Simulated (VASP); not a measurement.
# Ge5I in VASP: relaxation of the atoms with PBE+D3(BJ)

Aim: the relaxation of the atoms of Ge5I with PBE+D3(BJ).

Program: VASP 6.6.1. These are calculated values, not measurements. Logs are shortened: lines on timing, memory, paths and dates and some standing lists are left out, and cuts for length are marked.

## 1. The structure

The cell holds a slab with vacuum, 12 atoms: a = 4.033 Å, b = 4.033 Å, c = 33.095 Å, α = 90.00°, β = 90.00°, γ = 120.00°.

The cell was built by a generator and needn't be a form met in nature.

## 2. Relaxation of the atoms, PBE+D3(BJ)

Contents of INCAR:

```
SYSTEM = Ge5I
PREC = Accurate ; ENCUT = 520
EDIFF = 1E-7 ; ISMEAR = 0
SIGMA = 0.03 ; LREAL = .False.
LASPH = .True. ; NELM = 120
ALGO = Normal ; ISIF = 2
LWAVE = .False. ; LCHARG = .False.
LDIPOL = .True. ; IDIPOL = 3
DIPOL = 0.5 0.5 0.500 ; GGA = PE
IVDW = 12 ; IBRION = 2
NSW = 90 ; EDIFFG = -0.01
KPAR = 4
```

Contents of KPOINTS:

```
regular mesh
0
Gamma
  7 7 1
  0 0 0
```

Contents of POSCAR:

```
Ge5I
1.0
    4.0330683600      0.0000000000      0.0000000000
   -2.0165342300      3.4927396400      0.0000000000
    0.0000000000      0.0000000000     33.0951571600
Ge I
10 2
Direct
    0.0000000000      0.0000000000      0.2885618600
    0.6666670000      0.3333330000      0.3134358600
    0.6666670000      0.3333330000      0.3880639400
    0.3333330000      0.6666670000      0.4129379500
    0.3333330000      0.6666670000      0.4875630000
    1.0000000000      0.0000000000      0.5124370000
    0.0000000000      0.0000000000      0.5870650900
    0.6666670000      0.3333330000      0.6119390900
    0.6666670000      0.3333330000      0.6865641400
    0.3333330000      0.6666670000      0.7114381400
    0.3333330000      0.6666670000      0.7884886900
    0.0000000000      0.0000000000      0.2115113100
```

Potentials or basis: VASP PAW PBE potentials, release 64 (Ge_d, I).

On the command line:

```
> cat potpaw_PBE.64/Ge_d/POTCAR potpaw_PBE.64/I/POTCAR > POTCAR
> mpirun -np 4 vasp_std > vasp.out
```

OUTCAR:

```text
SYSTEM = Ge5I
   PREC = Accurate
   ENCUT = 520
   EDIFF = 1E-7
   ISMEAR = 0
   LREAL = .False.
   LASPH = .True.
   NELM = 120
   ISIF = 2
   GGA = PE
   IVDW = 12
   IBRION = 2
   NSW = 90
   EDIFFG = -0.01
 IVDW          = 12

 ion  position               nearest neighbor table
   1  0.000  0.000  0.289-   2 2.47   2 2.47   2 2.47  12 2.55
   2  0.667  0.333  0.313-   1 2.47   1 2.47   1 2.47   3 2.47
   3  0.667  0.333  0.388-   4 2.47   4 2.47   4 2.47   2 2.47
   4  0.333  0.667  0.413-   3 2.47   3 2.47   5 2.47   3 2.47
   5  0.333  0.667  0.488-   6 2.47   4 2.47   6 2.47   6 2.47
   6  0.000  0.000  0.512-   5 2.47   5 2.47   5 2.47   7 2.47
   7  0.000  0.000  0.587-   8 2.47   8 2.47   8 2.47   6 2.47
   8  0.667  0.333  0.612-   7 2.47   9 2.47   7 2.47   7 2.47
   9  0.667  0.333  0.687-  10 2.47  10 2.47   8 2.47  10 2.47
  10  0.333  0.667  0.711-   9 2.47   9 2.47   9 2.47  11 2.55
  11  0.333  0.667  0.788-  10 2.55
  12  0.000  0.000  0.212-   1 2.55

  LATTYP: Found a hexagonal cell.
 ALAT       =     4.0330683600
 C/A-ratio  =     8.2059499631

  Lattice vectors:

 A1 = (   4.0330683600,   0.0000000000,   0.0000000000)
 A2 = (  -2.0165342300,   3.4927396400,   0.0000000000)
 A3 = (   0.0000000000,   0.0000000000,  33.0951571600)

Analysis of symmetry for initial positions (statically):
=====================================================================
 Subroutine PRICEL returns:
 Original cell was already a primitive cell.

 Routine SETGRP: Setting up the symmetry group for a
 hexagonal supercell.

 Subroutine GETGRP returns: Found 12 space group operations
 (whereof  6 operations were pure point group operations)
 out of a pool of 24 trial point group operations.

The static configuration has the point symmetry C_3v.
 The point group associated with its full space group is D_3d.

Analysis of symmetry for dynamics (positions and initial velocities):
=====================================================================
 Subroutine PRICEL returns:
 Original cell was already a primitive cell.

 Routine SETGRP: Setting up the symmetry group for a
 hexagonal supercell.

 Subroutine GETGRP returns: Found 12 space group operations
 (whereof  6 operations were pure point group operations)
 out of a pool of 24 trial point group operations.

The dynamic configuration has the point symmetry C_3v.
 The point group associated with its full space group is D_3d.

 Subroutine INISYM returns: Found 12 space group operations
 (whereof  6 operations are pure point group operations),
 and found     1 'primitive' translations

----------------------------------------------------------------------------------------

                                     Primitive cell

  volume of cell :     466.1935

  direct lattice vectors                    reciprocal lattice vectors
     4.033068360  0.000000000  0.000000000     0.247950174  0.143154104  0.000000000
    -2.016534230  3.492739640  0.000000000     0.000000000  0.286308200  0.000000000
     0.000000000  0.000000000 33.095157160     0.000000000  0.000000000  0.030215901

  length of vectors
     4.033068360  4.033068372 33.095157160     0.286308201  0.286308200  0.030215901

  position of ions in fractional coordinates (direct lattice)
     0.000000000  0.000000000  0.288561860
     0.666667000  0.333333000  0.313435860
     0.666667000  0.333333000  0.388063940
     0.333333000  0.666667000  0.412937950
     0.333333000  0.666667000  0.487563000
     0.000000000  0.000000000  0.512437000
     0.000000000  0.000000000  0.587065090
     0.666667000  0.333333000  0.611939090
     0.666667000  0.333333000  0.686564140
     0.333333000  0.666667000  0.711438140
     0.333333000  0.666667000  0.788488690
     0.000000000  0.000000000  0.211511310

  ion indices of the primitive-cell ions
   primitive index   ion index
                 1           1
                 2           2
                 3           3
                 4           4
                 5           5
                 6           6
                 7           7
                 8           8
                 9           9
                10          10
                11          11
                12          12

----------------------------------------------------------------------------------------

 KPOINTS: regular mesh

Automatic generation of k-mesh.
 Grid dimensions read from file:
 generate k-points for:    7    7    1

 Generating k-lattice:

  Cartesian coordinates                     Fractional coordinates (reciprocal lattice)
     0.035421453  0.020450586  0.000000000     0.142857143  0.000000000  0.000000000
     0.000000000  0.040901171  0.000000000     0.000000000  0.142857143  0.000000000
     0.000000000  0.000000000  0.030215901     0.000000000  0.000000000  1.000000000

  Length of vectors
     0.040901172  0.040901171  0.030215901

  Shift w.r.t. Gamma in fractional coordinates (k-lattice)
     0.000000000  0.000000000  0.000000000

 Subroutine IBZKPT returns following result:
 ===========================================

 Found      8 irreducible k-points:

 Following reciprocal coordinates:
            Coordinates               Weight
  0.000000  0.000000  0.000000      1.000000
  0.142857 -0.000000  0.000000      6.000000
  0.285714 -0.000000  0.000000      6.000000
  0.428571 -0.000000  0.000000      6.000000
  0.142857  0.142857  0.000000      6.000000
  0.285714  0.142857  0.000000     12.000000
  0.428571  0.142857  0.000000      6.000000
  0.285714  0.285714  0.000000      6.000000
   k-points           NKPTS =      8   k-points in BZ     NKDIM =      8   number of bands    NBANDS=     92
   number of dos      NEDOS =    301   number of ions     NIONS =     12
   total plane-waves  NPLWV = 225000
   dimension x,y,z NGX =    30 NGY =   30 NGZ =  250
   dimension x,y,z NGXF=    60 NGYF=   60 NGZF=  500
   ions per type =              10   2
   NGX,Y,Z   is equivalent  to a cutoff of  12.37, 12.37, 12.56 a.u.
   NGXF,Y,Z  is equivalent  to a cutoff of  24.73, 24.73, 25.12 a.u.
 SYSTEM =  Ge5I
   PREC   = accura    normal or accurate (medium, high low for compatibility)
   ISTART =      0    job   : 0-new  1-cont  2-samecut
   ICHARG =      2    charge: 1-file 2-atom 10-const
   ISPIN  =      1    spin polarized calculation?
   LNONCOLLINEAR =      F non collinear calculations
   LSORBIT =      F    spin-orbit coupling
   LASPH  =      T    aspherical Exc in radial PAW
   ENCUT  =  520.0 eV  38.22 Ry    6.18 a.u.   7.50  7.50 61.54*2*pi/ulx,y,z
   NELM   =    120;   NELMIN=  2; NELMDL= -5     # of ELM steps
   EDIFF  = 0.1E-06   stopping-criterion for ELM
   LREAL  =      F    real-space projection
   EDIFFG = -.1E-01   stopping-criterion for IOM
   NSW    =     90    number of steps for IOM
   IBRION =      2    ionic relax: 0-MD 1-quasi-New 2-CG
   NFREE  =      1    steps in history (QN), initial steepest desc. (CG)
   ISIF   =      2    stress and relaxation
   ISYM   =      2    0-nonsym 1-usesym 2-fastsym
   POTIM  = 0.5000    time-step for ionic-motion
   TEBEG  =    0.0;   TEEND  =   0.0 temperature during run
   PSTRESS=    0.0 pullay stress
   NELECT =     154.0000    total number of electrons
   NUPDOWN=      -1.0000    fix difference up-down
   EMIN   =  10.00;   EMAX   =-10.00  energy-range for DOS
   EFERMI =   0.00;   METHOD = LEGACY
   ISMEAR =     0;   SIGMA  =   0.03  broadening in eV -4-tet -1-fermi 0-gaus
   EFERMI_NEDOS =   21; number of points for ismear=-14 and -15
   IALGO  =     38    algorithm
   IMIX   =      4    mixing-type and parameters
     AMIX     =   0.40;   BMIX     =  1.00
     AMIX_MAG =   1.60;   BMIX_MAG =  1.00
  volume/ion in A,a.u.               =      38.85       262.17
  Fermi-wavevector in a.u.,A,eV,Ry     =   1.131687  2.138578 17.425191  1.280715
  Thomas-Fermi vector in A             =   2.268387
   LORBIT       =      0    0 simple, 1 ext, 2 COOP (PROOUT), +10 PAW based schemes
   GGA     = PE    functional components
   LHFCALC =     F    Hartree Fock is set to
   AEXX    =    0.0000 exact exchange contribution
   IVDW    =    12    specifies the selected vdW correction
   LEPSILON=     F    determine dielectric tensor
   LRPA    =     F    only Hartree local field effects (RPA)
 conjugate gradient relaxation of ions
 non-spin polarized calculation
 Gauss-broadening in eV      SIGMA  =   0.03
  energy-cutoff  :      520.00
  volume of cell :      466.19
 maximum number of plane-waves:     12609
 NGX is ok and might be reduce to    30
   NGX = 15   NGY = 15   NGZ =123

--------------------------------------- Ionic step        1  -------------------------------------------

 number of electron     154.0000031 magnetization

 Free energy of the ion-electron system (eV)
  ---------------------------------------------------
  ext. energy  EPLUGINS =         0.00000000
  ---------------------------------------------------
  free energy    TOTEN  =       -48.50852428 eV

  energy without entropy =      -48.50758046  energy(sigma->0) =      -48.50805237

------------------------ aborting loop because EDIFF is reached ----------------------------------------

 vacuum level on the upper side and lower side of the slab       (xc-potential included)        -0.111        -0.097

 Edisp (eV)   -3.27636

 E8    (eV) :    -1.4893

  FORCE on cell =-STRESS in cart. coord.  units (eV):
  Direction    XX          YY          ZZ          XY          YZ          ZX
  --------------------------------------------------------------------------------------
  -------------------------------------------------------------------------------------
  Total       2.06359     2.06359    -1.17344    -0.00000     0.00000     0.00000
  in kB       7.09199     7.09199    -4.03278    -0.00000     0.00000     0.00000
  external pressure =        3.38 kB  Pullay stress =        0.00 kB
[... 381 lines left out ...]
  energy  without entropy=      -51.7888230677  energy(sigma->0) =      -51.78926724

--------------------------------------- Ionic step        9  -------------------------------------------

 number of electron     154.0000053 magnetization

 dipolmoment           0.000000      0.000000     -0.001119 electrons x Angstroem

 Free energy of the ion-electron system (eV)
  ---------------------------------------------------
  ext. energy  EPLUGINS =         0.00000000
  ---------------------------------------------------
  free energy    TOTEN  =       -48.50829343 eV

  energy without entropy =      -48.50741409  energy(sigma->0) =      -48.50785376

 E-fermi :   1.4698     XC(G=0):  -6.5916

 val. band max:        1.3928310748   @ k =   0.0000   0.0000   0.0000
 cond. band min:       1.4737527485   @ k =   0.0000   0.0000   0.0000
 fundamental gap:      0.0809216737
 Fermi energy:         1.4698266393

 k-point     1 :       0.0000    0.0000    0.0000
  band No.  band energies     occupation
      1     -23.5980      2.00000
      2     -23.5980      2.00000
      3     -23.5878      2.00000
      4     -23.5836      2.00000
      5     -23.5836      2.00000
      6     -23.5735      2.00000
[... 725 lines left out ...]
     88       6.2200      0.00000
     89       6.2592      0.00000
 [bands above 89 left out]

------------------------ aborting loop because EDIFF is reached ----------------------------------------

 vacuum level on the upper side and lower side of the slab       (xc-potential included)        -0.014         0.000

 Edisp (eV)   -3.28151

 E8    (eV) :    -1.4918

  FORCE on cell =-STRESS in cart. coord.  units (eV):
  Direction    XX          YY          ZZ          XY          YZ          ZX
  --------------------------------------------------------------------------------------
  -------------------------------------------------------------------------------------
  Total       2.15540     2.15540    -0.48009    -0.00000     0.00000    -0.00000
  in kB       7.40752     7.40752    -1.64994    -0.00000     0.00000    -0.00000
  external pressure =        4.39 kB  Pullay stress =        0.00 kB
[... 27 lines left out ...]
  FREE ENERGIE OF THE ION-ELECTRON SYSTEM (eV)
  ---------------------------------------------------
  free  energy   TOTEN  =       -51.7898033031 eV

  energy  without entropy=      -51.7889239606  energy(sigma->0) =      -51.78936363

 reached required accuracy - stopping structural energy minimisation

 vacuum level on the upper side and lower side of the slab         6.173         6.187
```

Run time: 11 min. Hardware: 4 MPI ranks of Intel Xeon Platinum 8559C (Emerald Rapids), shared host; peak memory 0.74 GiB.

Results:

| Quantity | Value |
| --- | --- |
| Free energy | -51.7898 eV |
| Energy gained by relaxing | 0.4 meV/atom |
| Ionic steps | 9 |
| Largest force after relaxing | 0.008 eV/Å |
| Band gap on the k mesh | none (metal or under the smearing width) |
| Dispersion energy per atom | -0.273 eV |

Forces on the atoms (eV/Å):
```
Ge   0.000  0.000  0.008
Ge   0.000  0.000  0.008
Ge   0.000  0.000  0.008
Ge   0.000  0.000  0.008
Ge   0.000  0.000  0.004
Ge   0.000  0.000 -0.004
Ge   0.000  0.000 -0.008
Ge   0.000  0.000 -0.008
Ge   0.000  0.000 -0.008
Ge   0.000  0.000 -0.008
I    0.000  0.000 -0.002
I    0.000  0.000  0.002
```

Step by step:
| step | energy change (eV) | largest force (eV/Å) | pressure (GPa) |
| --- | --- | --- | --- |
| 1 | 0.0000 | 0.1505 | 0.34 |
| 2 | -0.0029 | 0.0712 | 0.37 |
| 3 | -0.0035 | 0.0748 | 0.40 |
| 4 | -0.0043 | 0.0305 | 0.40 |
| 5 | -0.0045 | 0.0420 | 0.41 |
| 6 | -0.0047 | 0.0160 | 0.42 |
| 7 | -0.0048 | 0.0199 | 0.43 |
| 8 | -0.0048 | 0.0225 | 0.43 |
| 9 | -0.0049 | 0.0081 | 0.44 |

Final structure:
```
Ge I
1.0
     4.03307    0.00000    0.00000
    -2.01653    3.49274    0.00000
     0.00000    0.00000   33.09516
Ge I
10 2
Direct
  0.00000 0.00000 0.28890
  0.66667 0.33333 0.31308
  0.66667 0.33333 0.38781
  0.33333 0.66667 0.41283
  0.33333 0.66667 0.48756
  0.00000 0.00000 0.51244
  0.00000 0.00000 0.58717
  0.66667 0.33333 0.61219
  0.66667 0.33333 0.68692
  0.33333 0.66667 0.71110
  0.33333 0.66667 0.78781
  0.00000 0.00000 0.21219
```
